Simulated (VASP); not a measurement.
Data:

```xyz
4
Lattice="1.2712 -2.2018 0.0000 1.2712 2.2018 0.0000 0.0000 0.0000 4.2050" Properties=species:S:1:pos:R:3 pbc="T T T"
B      1.2712    -0.7339     2.1036
B      1.2712     0.7339     0.0010
N      1.2712    -0.7339     3.6783
N      1.2712     0.7339     1.5758
```

Method: PBEsol GGA, VASP's PBE PAW potentials (set 64) (plane waves; VASP). Numerical set-up: 600 eV cut-off, 18×18×8 Γ-centred mesh, Gaussian smearing of 0.050 eV, potentials B N.

Each row applies one change to this cell, which was relaxed at other settings and keeps the small stress of the first row; at a fixed cut-off the stress holds a Pulay part, so it need not integrate to ΔE exactly. Stress is in GPa, positive when the cell is compressed; gaps are those on the k-mesh, and 0.00 means metallic.

```json
[
 {"change": "none", "ΔE (meV/atom)": "0.0", "σxx": "-0.31", "σyy": "-0.31", "σzz": "-0.23", "largest shear component, with its sign (GPa)": "0.00", "gap (eV)": "4.95"},
 {"change": "atom 4 (N) moved by 0.020 Å along z", "ΔE (meV/atom)": "1.9", "σxx": "-0.05", "σyy": "-0.05", "σzz": "-0.22", "largest shear component, with its sign (GPa)": "0.00", "gap (eV)": "5.11"},
 {"change": "atom 4 (N) moved by -0.020 Å along z", "ΔE (meV/atom)": "1.9", "σxx": "-0.51", "σyy": "-0.51", "σzz": "0.09", "largest shear component, with its sign (GPa)": "0.00", "gap (eV)": "4.79"},
 {"change": "atom 4 (N) moved by 0.040 Å along z", "ΔE (meV/atom)": "7.4", "σxx": "0.29", "σyy": "0.29", "σzz": "0.08", "largest shear component, with its sign (GPa)": "0.00", "gap (eV)": "5.23"},
 {"change": "atom 4 (N) moved by -0.040 Å along z", "ΔE (meV/atom)": "…", "σxx": "…", "σyy": "…", "σzz": "…", "largest shear component, with its sign (GPa)": "…", "gap (eV)": "…"},
 {"change": "atom 4 (N) moved by 0.070 Å along z", "ΔE (meV/atom)": "…", "σxx": "…", "σyy": "…", "σzz": "…", "largest shear component, with its sign (GPa)": "…", "gap (eV)": "…"},
 {"change": "atom 4 (N) moved by -0.070 Å along z", "ΔE (meV/atom)": "24.4", "σxx": "-0.67", "σyy": "-0.67", "σzz": "2.44", "largest shear component, with its sign (GPa)": "0.00", "gap (eV)": "4.37"},
 {"change": "atom 4 (N) moved by 0.100 Å along z", "ΔE (meV/atom)": "43.7", "σxx": "1.67", "σyy": "1.67", "σzz": "2.55", "largest shear component, with its sign (GPa)": "0.00", "gap (eV)": "5.22"},
 {"change": "atom 4 (N) moved by -0.100 Å along z", "ΔE (meV/atom)": "51.3", "σxx": "-0.53", "σyy": "-0.53", "σzz": "5.08", "largest shear component, with its sign (GPa)": "0.00", "gap (eV)": "4.10"},
 {"change": "atom 4 (N) moved by 0.140 Å along z", "ΔE (meV/atom)": "83.0", "σxx": "2.88", "σyy": "2.88", "σzz": "5.33", "largest shear component, with its sign (GPa)": "0.00", "gap (eV)": "5.20"},
 {"change": "atom 4 (N) moved by -0.140 Å along z", "ΔE (meV/atom)": "104.3", "σxx": "-0.07", "σyy": "-0.07", "σzz": "10.26", "largest shear component, with its sign (GPa)": "0.00", "gap (eV)": "3.73"},
 {"change": "atom 4 (N) moved by 0.180 Å along z", "ΔE (meV/atom)": "133.2", "σxx": "4.30", "σyy": "4.30", "σzz": "8.87", "largest shear component, with its sign (GPa)": "0.00", "gap (eV)": "5.17"},
 {"change": "atom 4 (N) moved by -0.180 Å along z", "ΔE (meV/atom)": "179.2", "σxx": "0.72", "σyy": "0.72", "σzz": "17.65", "largest shear component, with its sign (GPa)": "0.00", "gap (eV)": "3.34"}
]
```

Q: Fill in the missing entries.

A: 
- atom 4 (N) moved by 0.070 Å along z, ΔE (meV/atom): 21.9
- atom 4 (N) moved by 0.070 Å along z, σxx: 0.91
- atom 4 (N) moved by 0.070 Å along z, σyy: 0.91
- atom 4 (N) moved by 0.070 Å along z, σzz: 1.04
- atom 4 (N) moved by 0.070 Å along z, largest shear component, with its sign (GPa): 0.00
- atom 4 (N) moved by 0.070 Å along z, gap (eV): 5.23
- atom 4 (N) moved by -0.040 Å along z, ΔE (meV/atom): 7.8
- atom 4 (N) moved by -0.040 Å along z, σxx: -0.63
- atom 4 (N) moved by -0.040 Å along z, σyy: -0.63
- atom 4 (N) moved by -0.040 Å along z, σzz: 0.75
- atom 4 (N) moved by -0.040 Å along z, largest shear component, with its sign (GPa): 0.00
- atom 4 (N) moved by -0.040 Å along z, gap (eV): 4.63

Failed runs are left out, and for metals the shear rows, which the mesh's noise covers.

The compound is BN in the wurtzite structure, a metastable high-pressure form.
